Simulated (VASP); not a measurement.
Method: LDA (Ceperley-Alder, Perdew-Zunger), VASP's LDA PAW potentials (set 64) (plane waves; VASP 6.6.1).

Gaps are without spin-orbit coupling.

The volume per atom comes out as 24.95 Å³/atom and the band gap (over mesh and band path) is 0.14 eV. The smallest direct gap (over mesh and band path) is 1.19 eV.

### Question
Which relaxed crystal gives these values?
A) Mg3Sb2, P-3m1 (164)
B) Bi2O3, Pm (6)
C) WN2, P-6m2 (187)
D) AlAs, F-43m (216)

### Answer
A, Mg3Sb2, P-3m1 (164)
